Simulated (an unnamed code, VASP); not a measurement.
# ZnH2 in two plane-wave programs, part 2 of 2

Aim: how closely do two programs agree when they are given the same cell, functional and k mesh? The cell is generated by rule, not measured, and may not be a known phase. The cell is taken from a series of runs on this material, whose earlier steps may have relaxed, scaled, displaced or heated it; both programs get it as it stands.

VASP 6.6.1 and the unnamed code.

So far: The structure; VASP: zone-centre phonons, PBEsol.

The structure was built from a prototype and need not be the compound's stable phase.

### 3. The unnamed code: zone-centre phonons, PBEsol

Level of this step: the unnamed code beside VASP: Kohn-Sham DFT, plane waves, PBEsol (unnamed code).

The unnamed code runs on its default PAW (the set named soft_2) files.

The same cell, functional and mesh now go to the unnamed code, which takes its cutoff from its data sets.

Input file input.yaml:

```yaml
crystal:
  lattice:
    - [2.7370947116, 0.0, 0.0]
    - [-1.3685473558, 2.3703935528, 0.0]
    - [0.0, 0.0, 4.3124488897]
  atoms:
    - { symbol: Zn, position: [0.0, 0.0, 0.0] }
    - { symbol: H, position: [0.3333333333, 0.6666666667, 0.2281829056] }
    - { symbol: H, position: [0.6666666667, 0.3333333333, 0.7718170944] }
kpoints:
  mp_grid: { grid: [12, 12, 6] }
hamiltonian:
  xc: pbesol
scf:
  occupations: { method: fixed }
output:
  eigenvalues: true
phonons:
  method: dfpt
  qmesh: [3, 3, 2]
  temperatures: { t_max: 1000, t_step: 50 }
  qpath:
    path:
      - [[0.0, 0.0, 0.0], [0.5, 0.0, 0.0], [0.33333333, 0.33333333, 0.0], [0.0, 0.0, 0.0], [0.0, 0.0, 0.5], [0.5, 0.0, 0.5], [0.33333333, 0.33333333, 0.5], [0.0, 0.0, 0.5]]
      - [[0.5, 0.0, 0.5], [0.5, 0.0, 0.0]]
      - [[0.33333333, 0.33333333, 0.5], [0.33333333, 0.33333333, 0.0]]
    npoints: 10
  non_analytic_term:
    high_frequency_dielectric_tensor: [[9.0778, 0.0, 0.0], [0.0, 9.0778, 0.0], [0.0, 0.0, 3.833]]
    born_effective_charges:
      - { species: Zn, tensor: [[2.4783, 0.0, 0.0], [0.0, 2.4783, 0.0], [0.0, 0.0, 0.7155]] }
      - { species: H, tensor: [[-1.2391, 0.0, 0.0], [0.0, -1.2391, 0.0], [0.0, 0.0, -0.3577]] }
      - { species: H, tensor: [[-1.2391, 0.0, 0.0], [0.0, -1.2391, 0.0], [0.0, 0.0, -0.3577]] }
    source: "zone-centre run at this cell"
```

Launch:

```console
dft run input.yaml --threads 4 --pin off --max-ram 7168MiB --backend cpu --events-out ev --progress --plain --runs-dir out
```

Numbers of over 12 decimals in the logs are rounded to 6 here.

The program printed:

```text
Warning: phonons: the dynamical matrix that this run interpolates holds no multipole term above the dipole-dipole one, and a site of this crystal is no centre of inversion, so its interpolated transverse optical and acoustic branches and sound speeds can stay off near Gamma, and the density of states and the thermodynamics with them. What a run solves at a wave vector of phonons.qpoints, Gamma apart, where the deck admits one, is free of this, and under fd what a larger phonons.supercell samples
Engine: dft, aarch64-unknown-linux-gnu
Pseudopotentials: kind: paw
Pseudopotential: Zn, paw, valence charge 12, recommended cutoff 420 eV (normal), Zn.paw
Pseudopotential: H, paw, valence charge 1, recommended cutoff 420 eV (normal), H.paw
Functional definition: PBEsol
  exchange = pbesol_x
  correlation = pbesol_c
Crystal: 3 atoms, lattice volume = 27.979 Å³
Basis set: ecut = 420 eV, 537 PW (Γ), exchange–correlation on 40×40×60 points (8 copies of the dense FFT grid, shifted against one another)
Bands: 11, of which v1, the nominal top of the filled ones, is band 7 counted from 1 (6 counted from 0)
Symmetry: 12 space group operations
k-points: 100 of 864
Non-local potential: Zn, projectors of the file, l = 0: 2, l = 1: 2, l = 2: 3, l = 3: 1
Non-local potential: H, projectors of the file, l = 0: 2, l = 1: 1
PAW form: soft (Blöchl's): semilocal exchange-correlation on the pseudo side does not see the compensation charge
PAW frozen core: Zn, regenerated for the run's functional, and the local potential with it (the file was generated under x = pbe(κ = 0.804, μ = 0.219515), c = pbe(β = 0.066725))
PAW one-centre angular grid: Zn, 590 points (default); XC on 64 Gauss nodes
PAW one-centre angular grid: H, 110 points (default); XC on 64 Gauss nodes
Initial density: superposition of atomic densities (neutral atoms: chi_scale 0, normalization atom), corrected by the library's trained network
Initial wavefunctions: pseudopotential atomic-orbital guess
Functional: x = pbesol(κ = 0.804, μ = 0.123457), c = pbesol(β = 0.046)
SCF iter   1: F=—  HF=-3311.408250 eV  |F-HF|=—  |Δ(HF+E_count)|=         —  Δρ=9.77e-3  dr2=1.35e-2  ethr=1.77e-3  ⟨swp⟩=4.8  Hψ=5647  notcnv=0  defer=190
preconditioner: auto → none  [insulator: Δε(μ)=1.730 eV  Ē_g=13.840 eV  n_scr=2 (ndim 8)  ℏωp=26.3 eV  f_vac=0.016  ε∞_Penn≈4.6]
SCF iter   2: F=—  HF=-3311.404701 eV  |F-HF|=—  |Δ(HF+E_count)|=   3.55e-3  Δρ=2.71e-3  dr2=1.42e-3  ethr=9.62e-5  ⟨swp⟩=2.2  Hψ=2690  notcnv=0  defer=190
SCF iter   3: F=—  HF=-3311.404253 eV  |F-HF|=—  |Δ(HF+E_count)|=   4.47e-4  Δρ=2.30e-3  dr2=7.82e-4  ethr=1.02e-5  ⟨swp⟩=2.2  Hψ=2018  notcnv=0  defer=196
SCF iter   4: F=—  HF=-3311.404009 eV  |F-HF|=—  |Δ(HF+E_count)|=   2.44e-4  Δρ=2.04e-4  dr2=5.91e-6  ethr=5.59e-6  ⟨swp⟩=2.0  Hψ=1958  notcnv=0  defer=195
SCF iter   5: F=—  HF=-3311.404011 eV  |F-HF|=—  |Δ(HF+E_count)|=   1.91e-6  Δρ=3.94e-5  dr2=2.52e-7  ethr=4.22e-8  ⟨swp⟩=2.0  Hψ=1800  notcnv=0  defer=1
SCF iter   6: F=—  HF=-3311.404011 eV  |F-HF|=—  |Δ(HF+E_count)|=   9.85e-8  Δρ=4.23e-6  dr2=4.33e-9  ethr=1.80e-9  ⟨swp⟩=2.5  Hψ=1800  notcnv=0
SCF iter   7: F=—  HF=-3311.404011 eV  |F-HF|=—  |Δ(HF+E_count)|=   3.51e-9  Δρ=6.78e-7  dr2=1.09e-10  ethr=3.09e-11  ⟨swp⟩=2.0  Hψ=1799  notcnv=0
SCF iter   8: F=-3311.404011 eV  HF=-3311.404011 eV  |F-HF|=0.00e0  |Δ(HF+E_count)|=  2.55e-11  Δρ=3.41e-8  dr2=2.53e-13  ethr=1.00e-12  ⟨swp⟩=6.8  Hψ=5994  notcnv=0
SCF 1 converged in 8 iterations: F = -3311.404011 eV  dr2 = 2.53e-13
  greatest PAW one-centre occupation: 0.986 electrons in one spin orbital (limit 2), on the Zn atom at site 0 (counted from 0), in its partial waves of l = 2
NSCF: frozen V_eff on 100 k-points
NSCF: frozen V_eff on 242 k-points
DFPT response loops at q = (0, 0, 0) (fractional): preconditioner auto → none (the input reference at scf.mixing.eps_inf says where Resta's filter doesn't serve); β = 0.50; Broyden in place of MSR1
NSCF: frozen V_eff on 484 k-points
DFPT response loops at q = (0, 0, -0.5) (fractional): preconditioner auto → Resta (q_TF=auto, 2.431 Å⁻¹)  ε∞=5.8 (no band partly filled); β = 1.00, the filter's whole step (`scf.mixing.beta` (0.50) is not read by the response loops at its default; to damp them type it under 1.00, their step now; it binds the ground state too); Broyden in place of MSR1
NSCF: frozen V_eff on 936 k-points
DFPT response loops at q = (0, 0.333333, 0) (fractional): preconditioner auto → none (the input reference at scf.mixing.eps_inf says where Resta's filter doesn't serve); β = 0.50; Broyden in place of MSR1
NSCF: frozen V_eff on 936 k-points
DFPT response loops at q = (0, 0.333333, -0.5) (fractional): preconditioner auto → Resta (q_TF=auto, 2.431 Å⁻¹)  ε∞=5.8 (no band partly filled); β = 1.00, the filter's whole step (`scf.mixing.beta` (0.50) is not read by the response loops at its default; to damp them type it under 1.00, their step now; it binds the ground state too); Broyden in place of MSR1
NSCF: frozen V_eff on 888 k-points
DFPT response loops at q = (0.333333, 0.333333, 0) (fractional): preconditioner auto → none (the input reference at scf.mixing.eps_inf says where Resta's filter doesn't serve); β = 0.50; Broyden in place of MSR1
NSCF: frozen V_eff on 888 k-points
DFPT response loops at q = (0.333333, 0.333333, -0.5) (fractional): mixed as the last ones told, above
WARN: phonons: 21 modes above zero would be rigid motions if what is in doubt were free, and are counted in the zero-point energy, free energy, entropy and heat capacity. With what each adds to F at 1000 K, by the weight of its row in the mesh: 5.87 cm⁻¹ (-0.000 eV; rigid weight 1.000, of which rotation 0.000), 5.87 cm⁻¹ (-0.000 eV; rigid weight 1.000, of which rotation 0.000), 9.95 cm⁻¹ (-0.000 eV; rigid weight 1.000, of which rotation 0.000), 11.32 cm⁻¹ (-0.000 eV; rigid weight 1.000, of which rotation 0.000), 11.32 cm⁻¹ (-0.000 eV; rigid weight 1.000, of which rotation 0.000), 16.03 cm⁻¹ (-0.000 eV; [rest of the remark cut]
SCF converged after 8 iterations
Free energy (F): -3311.404011 eV
Harris-Foulkes:  -3311.404011 eV  (|F-HF|=0.00e0)
Internal energy: -3311.404011 eV  (E = F + TS)
E sigma→0 (E₀):  -3311.404011 eV
Fermi energy:    4.302212 eV
--- Per-component energies (eV) ---
  E_band       = -21.034494
  E_kinetic    = 157.266085
  E_local      = -2102.178340  (includes V_loc(G=0)·N_el)
  E_nonlocal   = 617.686869
  E_hartree    = 888.961971
  E_xc         = -153.120502
  E_vxc        = -75.274824  (∫ρ·V_xc dr)
  E_paw        = -1791.342803  (= ΣΔE_a)
  E_vpaw       = -396.455600  (= ΣTr[D̂ρ^β])
  E_aug_tail   = -0.002630  (compensation charges beyond the density's cutoff)
  E_ewald      = -929.472017
  E_core_change = 0.797355  (= ΣΔE_core)
  E_smearing   = -0.000000  (= −TS)
  E_closure    = 0.000000  (closes the sum)
  Σ components = -3311.404011   (vs F -3311.404011, Δ=0.00e0)
--- Band table (eV; the first three rows and the last of 100) ---
  k-point 0: bands = [... 3 lower, -2.3100, -1.8555, -1.8555, 0.9784, 8.2918, 18.0669, 19.3689, 21.9201]
  k-point 1: bands = [... 3 lower, -2.3054, -1.8561, -1.8561, 0.4576, 9.2473, 17.9686, 19.1346, 22.0175]
  k-point 2: bands = [... 3 lower, -2.1941, -1.8574, -1.8574, -0.4871, 11.5037, 16.8106, 19.0795, 22.2312]
  k-point 99: bands = [... 3 lower, -2.2486, -1.8965, 2.9803, 2.9803, 6.8053, 9.8311, 9.8311, 10.0693]
--- Phonons (Γ-DFPT): 4 representative perturbations + reference (Σ response iterations 15) ---
  ASR residual: 6.341e-6 → 0.000e0 eV/Å²; symmetrization residual: 1.474e-7 eV/Å²
  ASR residual per site (eV/Å²): 6.34e-6 9.61e-7 9.61e-7
  Γ frequencies (cm⁻¹): 0.00 0.00 0.00 417.03 417.03 932.82 989.34 989.34 1139.00
--- Phonons (arbitrary-q DFPT): 6 irreducible q on the 3×3×2 mesh ---
  q = [0.0000, 0.0000, 0.0000] (star 1, of the zone-centre solve; hermiticity 4.71e-8, symmetrization 7.98e-13): -0.00 -0.00 0.00 417.03 417.03 932.82 989.34 989.34 1139.00
  q = [0.0000, 0.0000, -0.5000] (star 1, 4 solved perturbations in 684 linear systems a pass and spin channel, the states on 242 of 864 k-point pairs; hermiticity 2.71e-8, symmetrization 3.71e-13): 24.65 24.65 44.49 455.17 455.17 986.47 986.47 1006.40 1137.06
  q = [0.0000, 0.3333, 0.0000] (star 6, 6 solved perturbations on 468 of 864 k-point pairs; hermiticity 3.24e-8, symmetrization 5.31e-13): 52.67 64.32 193.09 535.94 799.84 964.83 978.04 1071.78 1115.24
  q = [0.0000, 0.3333, -0.5000] (star 6, 6 solved perturbations on 468 of 864 k-point pairs; hermiticity 4.50e-8, symmetrization 3.33e-13): 62.32 63.42 189.58 544.35 789.49 958.13 968.13 1077.53 1119.50
  q = [0.3333, 0.3333, 0.0000] (star 2, 4 solved perturbations in 1212 linear systems a pass and spin channel, the states on 444 of 864 k-point pairs; hermiticity 2.65e-7, symmetrization 1.29e-7): -28.13 163.46 163.46 721.68 721.68 940.33 1072.04 1072.04 1122.59
  q = [0.3333, 0.3333, -0.5000] (star 2, 4 solved perturbations in 1212 linear systems a pass and spin channel, the states on 444 of 864 k-point pairs; hermiticity 2.59e-7, symmetrization 1.25e-7): -21.20 163.41 163.41 689.30 689.30 934.08 1084.41 1084.41 1117.60
  sum rule: each row above includes the acoustic sum rule's correction from the zone centre's row sums; it moved no ω² by more than (0.51 cm⁻¹)²
  mesh force constants: q→R imaginary residual 0.00e0; ASR residual 6.341e-6 → 0.000e0 eV/Å²; symmetrization residual 1.776e-15 eV/Å²
  interpolated dispersion: 94 rows × 9 modes
  density of states and harmonic sums: on the 27×27×14 q-mesh, interpolated from the force constants of a 3×3×2 supercell (with the dipole–dipole term of supplied tensors)
  largest difference from the sums on the solved wave vectors: F 8.42e-2 eV, S 1.12e-4 and C_V 2.61e-5 eV/K
  zero-point energy: 0.358255 eV/cell   skipped modes (ω ≤ 0): 78, of them read as no rigid motion or as one in doubt: 75 (7.858e-2 modes/cell left out, lowest -28.13 cm⁻¹)   rigid motions above zero, counted: 21   left out of the sums: 8.76e-3 of the cell's modes: C_V's classical limit lies that fraction below 3 k_B per atom; for a crystal, a wire or a layer, F and S can be off by more, and a phonons.interpolated_qmesh denser along its periods is the remedy for the sampling
```

Run time: 2.3 min. Hardware: 4 threads of Arm Neoverse N1, shared host.

The column dr2 measures how far the density is from self-consistency, as an energy; F and HF (Harris–Foulkes) agree once it is small.

### 4. Side by side

Known differences besides the potentials themselves: fixed occupations in the unnamed code, narrow Gaussian smearing in VASP; VASP's run holds the zone centre alone; the cutoff is 420 eV in the unnamed code and 500 eV in VASP; the unnamed code makes its cores anew for this functional, VASP keeps those of its PBE data sets. Total energies have different zeros and are not compared.

Both answers:

```
                  quantity  unnamed   VASP  difference
optical mode 1 to 2 (cm⁻¹)   417.0   429.9     -3.00 %
     optical mode 3 (cm⁻¹)   932.8   942.4     -1.01 %
optical mode 4 to 5 (cm⁻¹)   989.3   999.1     -0.97 %
     optical mode 6 (cm⁻¹)  1139.0  1147.8     -0.76 %
```

Modes are paired by rising frequency, not by their patterns, so a pair may set unlike modes beside each other; they are those without the splitting of longitudinal modes.

### 5. Outcome

```yaml
r_m_s_difference_of_the_optical_zone_centre_modes_each_program_s_sorted_by_frequency_zone_centre_phonons_pbesol: 11 cm⁻¹
difference_in_optical_mode_1_to_2_zone_centre_phonons_pbesol: -3.0 %
```

**Reading.** The r.m.s. difference of the optical zone-centre modes, each program's sorted by frequency is 11 cm⁻¹ (zone-centre phonons, PBEsol). Among the rows given in per cent, the largest difference of the zone-centre phonons, PBEsol pair is in optical mode 1 to 2, -3.0 %. Such differences can come from data sets, numerical settings and the points named under the comparisons, not from the functional's error against experiment.

[Lines on the potential files, build, host, timing and source positions are cut from VASP's logs without a mark.]

[Logs are printed without paths, hosts, clocks, repeated set-up lines and the standing remarks that a program may print on its own settings, such as how far it seeks lower states.]

[Hosts, paths, dates, database ids (printed as entryN), source tags and the programs' standing remarks are cut or masked in the printed files.]

[VASP runs that did not converge can be left out without a line of their own.]
